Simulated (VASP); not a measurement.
Level of theory: PBE GGA, VASP's PBE PAW potentials (set 64) (plane waves; VASP).

VASP ran on this input.

KPOINTS:
```
Automatic mesh
0
Gamma
15 15 15
0 0 0
```

File POSCAR:
```
Cu
1
    0.0000000000     1.8381350000     1.8061460000
    1.8182140000     0.0000000000     1.8061460000
    1.8182140000     1.8381350000     0.0000000000
Cu
1
Direct
  0.0000000000   0.0000000000   0.0000000000
```

INCAR:
```
SYSTEM = Cu
PREC = Accurate; ENCUT = 400; LREAL = F
LASPH = T
EDIFF = 1E-6; NELM = 100; ALGO = Normal
IMIX = 4; AMIX = 1.0; BMIX = 1.0
LMAXMIX = 4
ISMEAR = 1; SIGMA = 0.1
GGA = PE
ISIF = 2
LWAVE = F; LCHARG = F
```

POTCAR, in this order: Cu (PBE.64 set). Program: vasp_std.

Problem. Estimate the energy per atom (σ→0), pressure, band gap (on the k-mesh).

Solution. 
The energy per atom (σ→0) is -3726 meV/atom and the band gap (on the k-mesh) is none (metal, semimetal or under 0.01 eV). The pressure is -1.74 GPa.

OSZICAR:
```
...
DAV:   7    -0.374120071824E+01    0.52803E+01   -0.23326E+01  9675   0.104E+02    0.986E-01
DAV:   8    -0.372575791335E+01    0.15443E-01   -0.21561E-01 11765   0.981E+00    0.228E-01
DAV:   9    -0.372624364850E+01   -0.48574E-03   -0.35018E-03 10937   0.122E+00    0.365E-02
DAV:  10    -0.372647770471E+01   -0.23406E-03   -0.26793E-05 10071   0.907E-02    0.626E-03
DAV:  11    -0.372650526465E+01   -0.27560E-04   -0.35149E-06 10352   0.241E-02    0.103E-03
DAV:  12    -0.372650751376E+01   -0.22491E-05   -0.43276E-07  5298   0.116E-02    0.270E-04
DAV:  13    -0.372650778970E+01   -0.27595E-06   -0.77235E-08  5008   0.510E-03
   1 F= -.37265078E+01 E0= -.37264092E+01  d E =-.295652E-03
```

The crystal is fcc Cu with its lattice slightly strained from cubic to orthorhombic (Fmmm). The cell was not relaxed at this level. The run is one of a series of settings (AMIX = 1.0, BMIX = 1.0, IMIX = 4 against the base run), some of them coarse on purpose.
